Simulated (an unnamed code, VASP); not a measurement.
**InGaP2: VASP beside the unnamed code**

Wanted: the spread between two codes on one cell, functional and k mesh. The cell is generated by rule, not measured, and may not be a known phase. The cell is taken from a series of runs on this material, whose earlier steps may have relaxed, scaled, displaced or heated it; both programs get it as it stands.

Calculated with the unnamed code; plane waves, with VASP 6.6.1 beside it; LDA.

The structure was built from a prototype and need not be the compound's stable phase.

## Step 1: Set-up

The structure is orthorhombic, space group Ima2 (No. 46). Conventional cell: a = 7.936 Å, b = 7.949 Å, c = 11.208 Å, α = 90.00°, β = 90.00°, γ = 90.00°. Ga has 4 P at 2.32 to 2.40 Å nearest. Ga has 4 P at 2.36 to 2.40 Å nearest. Nearest to In lie 4 P at 2.47 to 2.50 Å. Nearest to In lie 4 P at 2.48 to 2.52 Å. Nearest to P lie 1 Ga at 2.32 Å and 3 In at 2.47 to 2.48 Å. P has 2 Ga at 2.36 Å and 2 In at 2.50 Å nearest. It derives from GaP. Farther neighbours are not listed.

## Step 2: unnamed code: G0W0 gap, LDA

The unnamed code runs on its PAW soft_1 files.

Quasiparticle shifts depend on high empty states and on the cores, so they are the hardest test of two PAW sets.

File input.yaml:

```yaml
crystal:
  lattice:
    - [-0.0047183935, 5.6039885875, -5.6162220775]
    - [5.6162220775, 5.6039885875, 0.0047183935]
    - [5.611503684, 0.0, -5.611503684]
  atoms:
    - { symbol: Ga, position: [0.0002668062, -0.0007024568, 0.0002178253] }
    - { symbol: In, position: [0.000903567, 0.500903567, -0.000903567] }
    - { symbol: In, position: [0.4994471385, 0.500657247, -5.21927e-05] }
    - { symbol: Ga, position: [0.500055848, 5.5848e-05, -5.5848e-05] }
    - { symbol: In, position: [0.000903567, 0.500903567, 0.499096433] }
    - { symbol: In, position: [0.000657247, -0.0005528615, 0.4999478073] }
    - { symbol: Ga, position: [0.500055848, 5.5848e-05, 0.499944152] }
    - { symbol: Ga, position: [0.4992975432, 0.5002668062, 0.5002178253] }
    - { symbol: P, position: [0.8810838277, 0.3576572874, 0.8806294424] }
    - { symbol: P, position: [0.8643543157, 0.8856951228, 0.8855263617] }
    - { symbol: P, position: [0.3701530773, 0.8894193656, 0.8702137786] }
    - { symbol: P, position: [0.3856951228, 0.3643543157, 0.8644241998] }
    - { symbol: P, position: [0.8643543157, 0.8856951228, 0.3644241998] }
    - { symbol: P, position: [0.8576572874, 0.3810838277, 0.3806294424] }
    - { symbol: P, position: [0.3856951228, 0.3643543157, 0.3855263617] }
    - { symbol: P, position: [0.3894193656, 0.8701530773, 0.3702137786] }
kpoints:
  mp_grid: { grid: [2, 2, 2] }
hamiltonian:
  xc: lda
  pseudopotentials: { kind: paw, paw: { folder: soft_1 }, xc_functional: pbe }
scf:
  occupations: { method: fixed }
gw:
  n_empty_bands: 989
  ecut_chi: 115.0
  qp_bands: [v4, c4]
  qp_kpoints: band_edges
  screening: { model: contour_deformation }
```

Run with:

```
$ dft run input.yaml --threads 4 --pin off --max-ram 17510MiB --backend cpu --events-out ev --progress --plain --runs-dir out
```

Numbers of over 12 decimals in the logs are rounded to 6 here.

What it wrote:

```text
Engine: dft, aarch64-unknown-linux-gnu
Pseudopotentials: kind: paw
Pseudopotential: Ga, paw, valence charge 13, recommended cutoff 420 eV (normal), soft_1/Ga.paw
Pseudopotential: In, paw, valence charge 13, recommended cutoff 420 eV (normal), soft_1/In.paw
Pseudopotential: P, paw, valence charge 5, recommended cutoff 420 eV (normal), soft_1/P.paw
Functional definition: SPW92
  exchange = slater_x
  correlation = pw_c
Crystal: 16 atoms, lattice volume = 353.521 Å³
Basis set: ecut = 420 eV, 6859 PW (Γ)
Bands: 88, of which v1, the nominal top of the filled ones, is band 72 counted from 1 (71 counted from 0)
Symmetry: 4 space group operations
Space group: Ima2 (ITA 46), of the structure as read, at distance tolerance 7.1e-5 Å
k-points: 5 of 8
Non-local potential: Ga, projectors of the file, l = 0: 2, l = 1: 2, l = 2: 3, l = 3: 1
Non-local potential: In, projectors of the file, l = 0: 2, l = 1: 2, l = 2: 2, l = 3: 1
Non-local potential: P, projectors of the file, l = 0: 2, l = 1: 2, l = 2: 1
PAW form: soft (Blöchl's): semilocal exchange-correlation on the pseudo side does not see the compensation charge
PAW frozen core: Ga, regenerated for the run's functional, and the local potential with it (the file was generated under x = pbe(κ = 0.804, μ = 0.219515), c = pbe(β = 0.066725))
PAW frozen core: In, regenerated for the run's functional, and the local potential with it (the file was generated under x = pbe(κ = 0.804, μ = 0.219515), c = pbe(β = 0.066725))
PAW frozen core: P, regenerated for the run's functional, and the local potential with it (the file was generated under x = pbe(κ = 0.804, μ = 0.219515), c = pbe(β = 0.066725))
PAW one-centre angular grid: Ga, 590 points (default); XC on 64 Gauss nodes
PAW one-centre angular grid: In, 590 points (default); XC on 64 Gauss nodes
PAW one-centre angular grid: P, 110 points (default); XC on 64 Gauss nodes
Initial density: superposition of atomic densities (chi_scale 0.1, normalization cell, long waves kept (reshape's long-wave potential 0.02 eV rms))
Initial wavefunctions: pseudopotential atomic-orbital guess
Functional: x = slater, c = lda
SCF iter   1: F=—  HF=-42469.960301 eV  |F-HF|=—  |Δ(HF+E_count)|=         —  Δρ=3.97e-2  dr2=6.44e0  ethr=3.10e-3  ⟨swp⟩=6.0  Hψ=1657  notcnv=0  defer=68
preconditioner: auto → Resta (q_TF=auto, 2.349 Å⁻¹)  ε∞=4.1  [insulator: Δε(μ)=1.148 eV  Ē_g=13.485 eV  n_scr=64 (ndim 8)  ℏωp=23.7 eV  f_vac=0.000  ε∞_Penn≈4.1]
SCF iter   2: F=—  HF=-42468.326027 eV  |F-HF|=—  |Δ(HF+E_count)|=    1.63e0  Δρ=2.24e-2  dr2=1.57e0  ethr=3.10e-3  ⟨swp⟩=2.4  Hψ=628  notcnv=0  defer=67
SCF iter   3: F=—  HF=-42467.979796 eV  |F-HF|=—  |Δ(HF+E_count)|=   3.46e-1  Δρ=5.05e-3  dr2=1.00e-1  ethr=1.09e-3  ⟨swp⟩=2.4  Hψ=770  notcnv=0  defer=70
SCF iter   4: F=—  HF=-42467.920585 eV  |F-HF|=—  |Δ(HF+E_count)|=   5.92e-2  Δρ=2.37e-3  dr2=2.29e-2  ethr=6.95e-5  ⟨swp⟩=3.0  Hψ=777  notcnv=0  defer=70
SCF iter   5: F=—  HF=-42467.912276 eV  |F-HF|=—  |Δ(HF+E_count)|=   8.31e-3  Δρ=8.02e-4  dr2=2.86e-3  ethr=1.59e-5  ⟨swp⟩=2.0  Hψ=767  notcnv=0  defer=70
SCF iter   6: F=—  HF=-42467.913150 eV  |F-HF|=—  |Δ(HF+E_count)|=   8.74e-4  Δρ=2.72e-4  dr2=2.33e-4  ethr=1.99e-6  ⟨swp⟩=3.0  Hψ=767  notcnv=0  defer=70
SCF iter   7: F=—  HF=-42467.913181 eV  |F-HF|=—  |Δ(HF+E_count)|=   3.10e-5  Δρ=3.33e-5  dr2=3.67e-6  ethr=1.62e-7  ⟨swp⟩=2.0  Hψ=657  notcnv=0  defer=70
SCF iter   8: F=—  HF=-42467.913184 eV  |F-HF|=—  |Δ(HF+E_count)|=   2.80e-6  Δρ=1.65e-5  dr2=8.27e-7  ethr=2.55e-9  ⟨swp⟩=3.0  Hψ=885  notcnv=0  defer=70
SCF iter   9: F=—  HF=-42467.913184 eV  |F-HF|=—  |Δ(HF+E_count)|=   1.46e-7  Δρ=7.98e-6  dr2=1.70e-7  ethr=5.75e-10  ⟨swp⟩=2.0  Hψ=757  notcnv=0  defer=70
SCF iter  10: F=-42467.913184 eV  HF=-42467.913184 eV  |F-HF|=2.77e-8  |Δ(HF+E_count)|=   1.45e-8  Δρ=2.96e-6  dr2=3.93e-8  ethr=6.94e-11  ⟨swp⟩=16.2  Hψ=2250  notcnv=0
SCF 1 converged in 10 iterations: F = -42467.913184 eV  dr2 = 3.93e-8
  greatest PAW one-centre occupation: 0.995 electrons in one spin orbital (limit 2), on the Ga atom at site 3 (counted from 0), in its partial waves of l = 2
NSCF: frozen V_eff on 5 k-points
G₀W₀ screening: q 1/5
[... further progress lines ...]
NSCF: frozen V_eff on 1 k-points
NSCF: frozen V_eff on 1 k-points
[...]
SCF converged after 10 iterations
Free energy (F): -42467.913184 eV
Harris-Foulkes:  -42467.913184 eV  (|F-HF|=2.77e-8)
Internal energy: -42467.913184 eV  (E = F + TS)
E sigma→0 (E₀):  -42467.913184 eV
Fermi energy:    7.250745 eV
--- Per-component energies (eV) ---
  E_band       = -440.931342
  E_kinetic    = 1888.896583
  E_local      = -11999.990066  (includes V_loc(G=0)·N_el)
  E_nonlocal   = 1227.356185
  E_hartree    = 6178.346763
  E_xc         = -1399.751707
  E_vxc        = -1080.825775  (∫ρ·V_xc dr)
  E_paw        = -28180.812058  (= ΣΔE_a)
  E_vpaw       = -2833.059227  (= ΣTr[D̂ρ^β])
  E_aug_tail   = -0.000618  (compensation charges beyond the density's cutoff)
  E_ewald      = -10190.949143
  E_core_change = 8.990877  (= ΣΔE_core)
  E_smearing   = -0.000000  (= −TS)
  E_closure    = 0.000000  (closes the sum)
  Σ components = -42467.913184   (vs F -42467.913184, Δ=0.00e0)
--- Band table (eV; the first three rows and the last of 5) ---
  k-point 0: bands = [... 68 lower, 6.3590, 7.1567, 7.2309, 7.2507, 8.0100, 8.3122, 8.5250, 8.5807, ... 12 higher]
  k-point 1: bands = [... 68 lower, 6.5399, 6.5399, 6.6492, 6.6492, 8.8418, 8.8418, 9.4050, 9.4050, ... 12 higher]
  k-point 2: bands = [... 68 lower, 6.4280, 6.4325, 6.7443, 6.7533, 8.5933, 9.1338, 9.2761, 9.3059, ... 12 higher]
  k-point 4: bands = [... 68 lower, 5.9302, 6.0355, 6.0427, 6.3101, 9.1720, 9.3203, 10.0656, 10.0978, ... 12 higher]
--- G₀W₀: contour deformation, 7 samples at zero and on the imaginary axis and 1 off it, 8 q-points, 989 empty bands' worth ---
  eigenvalues of the whole cell's RPA ε∞ on this k-mesh (on a slab, of 1 + 4πα/V) = 29.7537, 31.9727, 33.6509; static W/v taken at q = 0 is 0.031489
  bands read: the sum over 1061 bands ends inside a degenerate multiplet in 1 slot, whose members it reads at an even weight; the widest, k=1: bands 1061 to 1062 (counted from 1) at 1/2 each
  gw.qp_kpoints: band_edges: 5 of 5 stored k-points solved, in 1 pass; an edge of the gap read off the rows below is read off those points alone
    ik  band        ε_KS         Σx   Σc(E_QP)       V_xc       Z   E_QP_lin       E_QP  E_QP is
     0    69      6.3590   -16.6165     1.6636   -14.6365  0.7420     6.0388     6.0427  root
     0    70      7.1567   -16.9692     1.3266   -15.3674  0.7475     6.8789     6.8815  root
     0    71      7.2309   -17.0596     1.3487   -15.4317  0.7475     6.9490     6.9517  root
     0    72      7.2507   -17.1934     1.3658   -15.5475  0.7471     6.9679     6.9707  root
     0    73      8.0100   -10.0315    -4.1612   -14.6832  0.7603     8.5120     8.5005  root
     0    74      8.3122    -8.9740    -4.0393   -13.4110  0.7646     8.7164     8.7098  root
     0    75      8.5250    -8.8438    -4.1444   -13.3989  0.7647     8.9429     8.9357  root
     0    76      8.5807    -7.5938    -4.0329   -11.8932  0.7711     8.8496     8.8471  root
     1    69      6.5399   -16.7256     1.5352   -14.8884  0.7446     6.2344     6.2379  root
     1    70      6.5399   -16.7256     1.5352   -14.8884  0.7446     6.2344     6.2379  root
     1    71      6.6492   -16.7375     1.5284   -14.9096  0.7449     6.3464     6.3497  root
     1    72      6.6492   -16.7375     1.5284   -14.9096  0.7449     6.3464     6.3497  root
     1    73      8.8418    -8.7206    -4.2314   -13.3685  0.7615     9.2659     9.2582  root
     1    74      8.8418    -8.7206    -4.2314   -13.3685  0.7615     9.2659     9.2582  root
     1    75      9.4050    -7.6002    -4.1773   -12.0722  0.7661     9.7030     9.6996  root
     1    76      9.4050    -7.6002    -4.1773   -12.0722  0.7661     9.7030     9.6996  root
     2    69      6.4280   -16.6567     1.5619   -14.7857  0.7432     6.1153     6.1190  root
     2    70      6.4325   -16.6819     1.5666   -14.8057  0.7434     6.1192     6.1229  root
     2    71      6.7443   -16.7629     1.5010   -14.9699  0.7455     6.4492     6.4523  root
     2    72      6.7533   -16.7791     1.5016   -14.9854  0.7457     6.4581     6.4612  root
     2    73      8.5933    -8.8845    -4.1869   -13.5021  0.7596     9.0324     9.0240  root
     2    74      9.1338    -8.4585    -4.2571   -13.1055  0.7641     9.5302     9.5237  root
     2    75      9.2761    -7.4626    -4.1685   -11.9273  0.7641     9.5757     9.5723  root
     2    76      9.3059    -7.5490    -4.1821   -12.0339  0.7637     9.6122     9.6086  root
[...]
4    69      5.9302   -16.4488     1.7485   -14.3773  0.7396     5.6029     5.6072  root
     4    70      6.0355   -16.4817     1.6951   -14.4666  0.7411     5.7115     5.7156  root
     4    71      6.0427   -16.4834     1.6974   -14.4656  0.7410     5.7181     5.7222  root
     4    72      6.3101   -16.5099     1.6195   -14.5803  0.7437     5.9963     6.0001  root
     4    73      9.1720    -7.4420    -4.1737   -11.9458  0.7645     9.5064     9.5020  root
     4    74      9.3203    -7.2531    -4.1583   -11.7251  0.7689     9.6379     9.6340  root
     4    75     10.0656    -7.8745    -4.4293   -12.6634  0.7571    10.4302    10.4251  root
     4    76     10.0978    -8.1138    -4.4553   -12.9679  0.7568    10.5038    10.4966  root
```

Wall time 9.8 min (4 threads of Arm Neoverse V1, shared host); peak memory 8.3 GiB.

The column dr2 measures how far the density is from self-consistency, as an energy; F and HF (Harris–Foulkes) agree once it is small.

(Part 1 of 2 ends here.)

[Lines on the potential files, build, host, timing and source positions are cut from VASP's logs without a mark.]

[Logs are printed without paths, hosts, clocks, repeated set-up lines and the standing remarks that a program may print on its own settings, such as how far it seeks lower states.]

[Hosts, paths, dates, database ids (printed as entryN), source tags and the programs' standing remarks are cut or masked in the printed files.]

[VASP runs that did not converge can be left out without a line of their own.]
